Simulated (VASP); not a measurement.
Computed with PBE GGA, VASP's PBE PAW potentials (set 64) (plane waves; VASP 6.6.1).

The input files of a VASP run:

INCAR:
```
SYSTEM = CuI
PREC = Accurate
ENCUT = 480
EDIFF = 1E-7
NELM = 100
ALGO = Normal
LREAL = .FALSE.
LASPH = .TRUE.
ISMEAR = 0
SIGMA = 0.05
GGA = PE
LMAXMIX = 4
LWAVE = .FALSE.
LCHARG = .FALSE.
ISIF = 3
IBRION = 2
NSW = 40
EDIFFG = -0.01
PSTRESS = 200
```

### KPOINTS
```
Automatic mesh
0
Gamma
8 8 8
0 0 0
```

### POSCAR
```
CuI
1
    0.0000000000     2.7872817356     2.7872817356
    2.7872817356    -0.0000000000     2.7872817356
    2.7872817356     2.7872817356     0.0000000000
Cu I
1 1
Direct
  0.0000000000   0.0000000000   0.0000000000
  0.2500000000   0.2500000000   0.2500000000
```

POTCAR, in this order: Cu I (PBE.64 set). Program: vasp_std.

Unless said otherwise, spin-orbit coupling is left out, though it shifts the bands of the heavy elements here.

Problem. What does the run give for the energy per atom (σ→0), volume per atom, band gap (on the k-mesh)?

Solution. 
The energy per atom (σ→0) is -2.469 eV/atom and the band gap (on the k-mesh) is 1.96 eV. The volume per atom comes out as 21.64 Å^3/atom.

OSZICAR:
```
...
DAV:   1    -0.493842356108E+01   -0.79700E-02   -0.81416E-03   784   0.248E+00    0.178E-01
DAV:   2    -0.493812364315E+01    0.29992E-03   -0.48832E-03   819   0.255E+00    0.763E-02
DAV:   3    -0.493793116994E+01    0.19247E-03   -0.99243E-04   819   0.120E+00    0.313E-02
DAV:   4    -0.493791224291E+01    0.18927E-04   -0.54312E-05   887   0.797E-02    0.967E-03
DAV:   5    -0.493791126996E+01    0.97295E-06   -0.23139E-06  1100   0.459E-02    0.712E-03
DAV:   6    -0.493791079564E+01    0.47432E-06   -0.55329E-07  1124   0.105E-02    0.169E-03
DAV:   7    -0.493791078071E+01    0.14930E-07   -0.53954E-08   421   0.954E-03
   3 F= 0.46358357E+00 E0= 0.46358357E+00  d E =-.132693E-04
```

The compound is CuI in the zinc blende structure. This run relaxes it under an external pressure of 20 GPa, where zinc blende is a hypothetical phase: real CuI changes to other structures at much lower pressure. Symmetry was kept, so distortions that lower it aren't found.
